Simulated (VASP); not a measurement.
These are PBEsol GGA, VASP's PBE PAW potentials (set 64) (plane waves; VASP) values and carry that method's errors.

VASP input:

KPOINTS:
```
k-points along high-symmetry lines
15
Line-mode
Reciprocal
  0.000000   0.000000   0.000000 ! GAMMA
  0.000000   0.500000   0.000000 ! X

  0.000000   0.500000   0.000000 ! X
  0.500000   0.500000   0.000000 ! M

  0.500000   0.500000   0.000000 ! M
  0.000000   0.000000   0.000000 ! GAMMA

  0.000000   0.000000   0.000000 ! GAMMA
  0.500000   0.500000   0.500000 ! R

  0.500000   0.500000   0.500000 ! R
  0.000000   0.500000   0.000000 ! X

  0.500000   0.500000   0.500000 ! R
  0.500000   0.500000   0.000000 ! M
```

POSCAR:
```
RuS
1
    2.9457524312    -0.0000000000    -0.0000000000
   -0.0000000000     2.9457524312    -0.0000000000
   -0.0000000000    -0.0000000000     2.9457524312
Ru S
1 1
Direct
  0.0000000000   0.0000000000   0.0000000000
  0.5000000000   0.5000000000   0.5000000000
```

INCAR:
```
ALGO=Normal
EDIFF=1E-7
ENCUT=400
GGA=PS
ICHARG=11
ISMEAR=0
LASPH=T
LCHARG=F
LMAXMIX=4
LORBIT=11
LREAL=F
LWAVE=F
NELM=100
PREC=Accurate
SIGMA=0.05
SYSTEM=RuS
```

POTCAR, in this order: Ru_pv S (PBE.64 set). Program: vasp_std. Read from the step before: CHGCAR.

Output of the run:

**OUTCAR**
```
 ion  position               nearest neighbor table
   1  0.000  0.000  0.000-   2 2.55   2 2.55   2 2.55   2 2.55   2 2.55   2 2.55   2 2.55   2 2.55
  LATTYP: Found a simple cubic cell.
 ALAT       =     2.9457524312
 Subroutine PRICEL returns:
 Original cell was already a primitive cell.
 Subroutine GETGRP returns: Found 48 space group operations
The static configuration has the point symmetry O_h .
The dynamic configuration has the point symmetry O_h .
 Subroutine INISYM returns: Found 48 space group operations
   k-points           NKPTS =     90   k-points in BZ     NKDIM =     90   number of bands    NBANDS=     14
   number of dos      NEDOS =    301   number of ions     NIONS =      2
   total plane-waves  NPLWV =   8000
   dimension x,y,z NGX =    20 NGY =   20 NGZ =   20
   dimension x,y,z NGXF=    40 NGYF=   40 NGZF=   40
   ions per type =               1   1
   PREC   = accura    normal or accurate (medium, high low for compatibility)
   ISTART =      0    job   : 0-new  1-cont  2-samecut
   ICHARG =     11    charge: 1-file 2-atom 10-const
   ISPIN  =      1    spin polarized calculation?
   LNONCOLLINEAR =      F non collinear calculations
   LSORBIT =      F    spin-orbit coupling
   INIWAV =      1    electr: 0-lowe 1-rand  2-diag
   ENCUT  =  400.0 eV  29.40 Ry    5.42 a.u.   4.80  4.80  4.80*2*pi/ulx,y,z
   NELM   =    100;   NELMIN=  2; NELMDL= -5     # of ELM steps
   EDIFF  = 0.1E-06   stopping-criterion for ELM
   LREAL  =      F    real-space projection
   NLSPLINE    = F    spline interpolate recip. space projectors
   LMAXMIX     =    4 max onsite mixed and CHGCAR
   VOSKOWN=      0    Vosko Wilk Nusair interpolation
   EDIFFG = 0.1E-05   stopping-criterion for IOM
   NSW    =      0    number of steps for IOM
   NBLOCK =      1;   KBLOCK =      1    inner block; outer block
   IBRION =     -1    ionic relax: 0-MD 1-quasi-New 2-CG
   NFREE  =      0    steps in history (QN), initial steepest desc. (CG)
   ISIF   =      2    stress and relaxation
   ISYM   =      2    0-nonsym 1-usesym 2-fastsym
   TEIN   =    0.0    initial temperature
   TEBEG  =    0.0;   TEEND  =   0.0 temperature during run
   SMASS  =  -3.00    Nose mass-parameter (am)
...
```

File OSZICAR:
```
       N       E                     dE             d eps       ncg     rms          rms(c)
DAV:   1     0.131289912872E+03    0.13129E+03   -0.10193E+04  2550   0.117E+03
DAV:   2    -0.100097625360E+02   -0.14130E+03   -0.13787E+03  2928   0.335E+02
DAV:   3    -0.132264866144E+02   -0.32167E+01   -0.31723E+01  3056   0.522E+01
DAV:   4    -0.132594548228E+02   -0.32968E-01   -0.32960E-01  3164   0.520E+00
DAV:   5    -0.132600166903E+02   -0.56187E-03   -0.56185E-03  3296   0.534E-01
DAV:   6    -0.132600332733E+02   -0.16583E-04   -0.16583E-04  3476   0.663E-02
DAV:   7    -0.132600334765E+02   -0.20319E-06   -0.20396E-06  3142   0.574E-03
DAV:   8    -0.132600334801E+02   -0.35307E-08   -0.44084E-08  2426   0.649E-04
   1 F= -.13260033E+02 E0= -.13258595E+02  d E =-.287674E-02
```

OUTCAR:
```
 val. band max:       13.0496819222   @ k =   0.3929   0.3929   0.0000

 cond. band min:      13.0643160593   @ k =   0.2857   0.5000   0.0000



 k-point     1 :       0.0000    0.0000    0.0000
  band No.  band energies     occupation
      1     -30.1053      2.00000
      2     -30.1053      2.00000
      3     -30.1053      2.00000
      4      -4.3199      2.00000
      5       7.8738      2.00000
      6       7.8738      2.00000
      7      10.5910      2.00000
      8      10.5910      2.00000
      9      10.5910      2.00000
     10      11.8447      2.00000
     11      11.8447      2.00000
     12      11.8447      2.00000
     13      17.0899      0.00000
     14      21.6262      0.00000

 k-point     2 :       0.0000    0.0357    0.0000
  band No.  band energies     occupation
      1     -30.1085      2.00000
      2     -30.1050      2.00000
      3     -30.1050      2.00000
      4      -4.3010      2.00000
      5       7.8369      2.00000
      6       7.8837      2.00000
      7      10.4959      2.00000
      8      10.4959      2.00000
      9      10.5594      2.00000
     10      11.8488      2.00000
     11      11.9512      2.00000
     12      11.9512      2.00000
     13      17.1735      0.00000
     14      21.5715      0.00000

 k-point     3 :       0.0000    0.0714    0.0000
  band No.  band energies     occupation
      1     -30.1179      2.00000
      2     -30.1041      2.00000
      3     -30.1041      2.00000
      4      -4.2445      2.00000
      5       7.7157      2.00000
      6       7.9133      2.00000
      7      10.2733      2.00000
      8      10.2733      2.00000
      9      10.4925      2.00000
     10      11.8610      2.00000
     11      12.2084      2.00000
     12      12.2084      2.00000
     13      17.4017      0.00000
     14      21.4111      0.00000

 k-point     4 :       0.0000    0.1071    0.0000
  band No.  band energies     occupation
      1     -30.1331      2.00000
...
```

The density is held fixed in this step, so its total energy and stress have no physical meaning. The bands are those of a metal: the number of filled bands changes along the path. The small distance between the printed "val. band max" and "cond. band min" comes from the spacing of the k-points and is no band gap.

The structure was generated: RuS was put into the CsCl type type (Pm-3m), which need not be its known phase. It was relaxed first, which changed the volume by -26 %.
